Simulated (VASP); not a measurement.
```yaml
crystal:
  lattice:
    - [1.55500, -2.69334, 0.00000]
    - [1.55500, 2.69334, 0.00000]
    - [0.00000, 0.00000, 4.98000]
  atoms:
    - { symbol: Al, position: [0.66667, 0.33333, 0.50000] }
    - { symbol: Al, position: [0.33333, 0.66667, 0.00000] }
    - { symbol: N, position: [0.66667, 0.33333, 0.88200] }
    - { symbol: N, position: [0.33333, 0.66667, 0.38200] }
```

The base run (VASP): PBE GGA, plane waves, VASP's PBE PAW potentials (set 64). Run with 520 eV cut-off, 9×9×5 Γ-centred mesh, Gaussian smearing of 0.050 eV, potentials Al N.

The base run took about 6 core-seconds. The timings are rough (shared machines, no repeats); factors under 2 mean little.

Pressures at a finite cut-off hold a Pulay part. With the base run's potentials it is small at 520 eV: going to 800 eV moves the pressure only from 3.88 to 3.91 GPa.

```csv
setting,cost over the base run,electronic steps,bands,pressure (GPa)
base run,reference,13,12,3.88
POTCAR Al N_s (PBE.64 set),within a factor of 2,14,12,3.82
POTCAR Al_GW N (PBE.64 set),within a factor of 2,13,12,3.58
"ENCUT = 800, POTCAR Al N_h (PBE.64 set)",about 2 times,13,12,2.51
ENCUT = 800,about 2 times,14,12,3.91
"ENCUT = 800, POTCAR Al_sv_GW N (PBE.64 set)",[?],[?],[?],[?]
```

### Question
Fill in the missing entries.

### Answer

- ENCUT = 800, POTCAR Al_sv_GW N (PBE.64 set), cost over the base run: about 6 times
- ENCUT = 800, POTCAR Al_sv_GW N (PBE.64 set), electronic steps: 19
- ENCUT = 800, POTCAR Al_sv_GW N (PBE.64 set), bands: 20
- ENCUT = 800, POTCAR Al_sv_GW N (PBE.64 set), pressure (GPa): 3.53

Left out are runs that failed, have no time on record or changed the cell.

The compound is AlN in the wurtzite structure. The cell was not relaxed at this level.
